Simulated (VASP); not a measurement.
Computed with PBEsol GGA, VASP's PBE PAW potentials (set 64) (plane waves; VASP).

The input files of a VASP run:

**INCAR**
```
SYSTEM = Al3V
PREC = Accurate
ENCUT = 400
EDIFF = 1E-6
NELM = 100
ALGO = Normal
LREAL = .FALSE.
LASPH = .TRUE.
ISMEAR = 1
SIGMA = 0.1
GGA = PS
LMAXMIX = 4
LWAVE = .FALSE.
LCHARG = .FALSE.
IBRION = 2
ISIF = 3
NSW = 60
EDIFFG = -0.02
```

### POSCAR
```
Al3V
1
   -1.8653510869     1.8653510869     4.1151826512
    1.8653510869    -1.8653510869     4.1151826512
    1.8653510869     1.8653510869    -4.1151826512
Al V
3 1
Direct
  0.5000000000   0.5000000000   1.0000000000
  0.7500000000   0.2500000000   0.5000000000
  0.2500000000   0.7500000000   0.5000000000
  1.0000000000   1.0000000000   1.0000000000
```

### KPOINTS
```
Automatic
0
Gamma
  10 10 10
```

POTCAR, in this order: Al V_sv (PBE.64 set). Program: vasp_std.

What VASP printed:

### OSZICAR
```
       N       E                     dE             d eps       ncg     rms          rms(c)
DAV:   1     0.901670301259E+02    0.90167E+02   -0.92733E+03  3404   0.113E+03
DAV:   2    -0.210672150617E+02   -0.11123E+03   -0.11005E+03  3186   0.299E+02
DAV:   3    -0.256499072202E+02   -0.45827E+01   -0.44897E+01  4194   0.506E+01
DAV:   4    -0.256871077887E+02   -0.37201E-01   -0.37059E-01  3354   0.583E+00
DAV:   5    -0.256878441791E+02   -0.73639E-03   -0.73631E-03  4369   0.854E-01    0.197E+01
DAV:   6    -0.274214590973E+02   -0.17336E+01   -0.85839E+01  4169   0.627E+01    0.196E+01
DAV:   7    -0.231902768778E+02    0.42312E+01   -0.49330E+01  4043   0.544E+01    0.643E+00
DAV:   8    -0.230324877801E+02    0.15779E+00   -0.23283E+00  3607   0.118E+01    0.680E-01
DAV:   9    -0.230296802362E+02    0.28075E-02   -0.28317E-02  3781   0.136E+00    0.386E-01
DAV:  10    -0.230285028557E+02    0.11774E-02   -0.82702E-03  3886   0.679E-01    0.874E-02
DAV:  11    -0.230284336065E+02    0.69249E-04   -0.59864E-04  3557   0.159E-01    0.284E-02
DAV:  12    -0.230284302156E+02    0.33909E-05   -0.31000E-05  3949   0.440E-02    0.166E-02
DAV:  13    -0.230284292888E+02    0.92683E-06   -0.75638E-06  3327   0.188E-02
   1 F= -.23028429E+02 E0= -.23028466E+02  d E =-.230284E+02
       N       E                     dE             d eps       ncg     rms          rms(c)
DAV:   1    -0.230463094805E+02   -0.17879E-01   -0.28313E-01  3775   0.650E+00    0.142E+00
DAV:   2    -0.230719917298E+02   -0.25682E-01   -0.80410E-01  4115   0.666E+00    0.184E+00
DAV:   3    -0.230287912892E+02    0.43200E-01   -0.30062E-01  3985   0.392E+00    0.115E-01
DAV:   4    -0.230287327546E+02    0.58535E-04   -0.28359E-03  3193   0.380E-01    0.554E-02
DAV:   5    -0.230287024559E+02    0.30299E-04   -0.35425E-04  3844   0.164E-01    0.362E-02
DAV:   6    -0.230286967854E+02    0.56705E-05   -0.41701E-05  3925   0.622E-02    0.355E-03
DAV:   7    -0.230286968593E+02   -0.73887E-07   -0.51764E-07  2076   0.820E-03
   2 F= -.23028697E+02 E0= -.23028724E+02  d E =-.267570E-03
       N       E                     dE             d eps       ncg     rms          rms(c)
DAV:   1    -0.230306944794E+02   -0.19977E-02   -0.30558E-02  3761   0.213E+00    0.462E-01
DAV:   2    -0.230333028566E+02   -0.26084E-02   -0.83014E-02  4086   0.213E+00    0.605E-01
DAV:   3    -0.230288161210E+02    0.44867E-02   -0.32969E-02  3984   0.131E+00    0.431E-02
DAV:   4    -0.230288051837E+02    0.10937E-04   -0.28500E-04  3151   0.141E-01    0.148E-02
DAV:   5    -0.230288037293E+02    0.14544E-05   -0.15001E-05  3993   0.348E-02    0.101E-02
DAV:   6    -0.230288036222E+02    0.10702E-06   -0.28355E-06  2610   0.162E-02
   3 F= -.23028804E+02 E0= -.23028834E+02  d E =-.374333E-03
```

### OUTCAR
```
------------------------ aborting loop because EDIFF is reached ----------------------------------------
  FORCE on cell =-STRESS in cart. coord.  units (eV):
  Direction    XX          YY          ZZ          XY          YZ          ZX
  --------------------------------------------------------------------------------------
  Total       -0.0100149     -0.0100149     -0.0080424      0.0000000      0.0000000      0.0000000
  in kB       -0.2789913     -0.2789913     -0.2240438      0.0000000      0.0000000      0.0000000
  external PRESSURE =      -0.2606755 kB  Pullay stress =       0.0000000 kB
  volume of cell :       57.51
      direct lattice vectors                 reciprocal lattice vectors
    -1.867943651  1.867943651  4.120765864     0.000000000  0.267674027  0.121336668
     1.867943651 -1.867943651  4.120765864     0.267674027  0.000000000  0.121336668
     1.867943651  1.867943651 -4.120765864     0.267674027  0.267674027  0.000000000
  FREE ENERGIE OF THE ION-ELECTRON SYSTEM (eV)
  ---------------------------------------------------
  free  energy   TOTEN  =       -23.0288036222 eV

  energy  without entropy=      -23.0288953436  energy(sigma->0) =      -23.02883420

 reached required accuracy - stopping structural energy minimisation
```
(Selected blocks of OUTCAR.)

File CONTCAR:
```
Al3V
   1.00000000000000
    -1.8679436512271672    1.8679436512271672    4.1207658637257794
     1.8679436512271672   -1.8679436512271672    4.1207658637257794
     1.8679436512271672    1.8679436512271672   -4.1207658637257794
  Al              V
     3     1
Direct
     0.5000000000000000    0.5000000000000000    0.0000000000000000
     0.7500000000000000    0.2500000000000000    0.5000000000000000
     0.2500000000000000    0.7500000000000000    0.5000000000000000
     0.0000000000000000    0.0000000000000000    0.0000000000000000
```

OUTCAR:
```
 val. band max:        9.1695472226   @ k =  -0.4000   0.4000   0.4000

 cond. band min:       9.1779703711   @ k =  -0.1000  -0.1000   0.1000


 Fermi energy:         9.1754034367

 k-point     1 :       0.0000    0.0000    0.0000
  band No.  band energies     occupation
      1     -54.4780      2.00000
      2     -28.5358      2.00000
      3     -28.5358      2.00000
      4     -28.3417      2.00000
      5      -1.7156      2.00000
      6       6.0448      2.00000
      7       6.2119      2.00000
      8       7.1127      2.00000
      9       7.4377      2.00000
     10       7.4377      2.00000
     11       9.1677      1.13072
     12      10.5989     -0.00000
     13      10.5989     -0.00000
     14      11.0217     -0.00000
     15      12.4226      0.00000

 k-point     2 :       0.1000    0.0000   -0.0000
  band No.  band energies     occupation
      1     -54.4781      2.00000
      2     -28.5378      2.00000
      3     -28.5359      2.00000
      4     -28.3417      2.00000
      5      -1.5846      2.00000
      6       5.5092      2.00000
      7       6.6159      2.00000
      8       6.9572      2.00000
      9       7.3137      2.00000
     10       7.5120      2.00000
     11       8.9006      2.00071
     12      10.1624     -0.00000
     13      10.7490     -0.00000
     14      10.9144     -0.00000
     15      12.0271      0.00000

 k-point     3 :       0.2000    0.0000   -0.0000
  band No.  band energies     occupation
      1     -54.4779      2.00000
      2     -28.5427      2.00000
      3     -28.5356      2.00000
      4     -28.3416      2.00000
      5      -1.1953      2.00000
      6       4.8715      2.00000
      7       5.9389      2.00000
      8       6.7827      2.00000
      9       7.6927      2.00000
     10       7.7044      2.00000
     11       8.5066      2.00000
     12       9.6495     -0.00000
     13      10.5941     -0.00000
     14      11.3302      0.00000
     15      12.1715      0.00000
...
```

The structure comes from a computed database's Al3V entry (I4/mmm); how it stands against other phases isn't given here. This run relaxes it. Symmetry was kept, so distortions that lower it aren't found. The start is the result of an earlier pass. The run is not spin-polarised, so no magnetic state was tried.
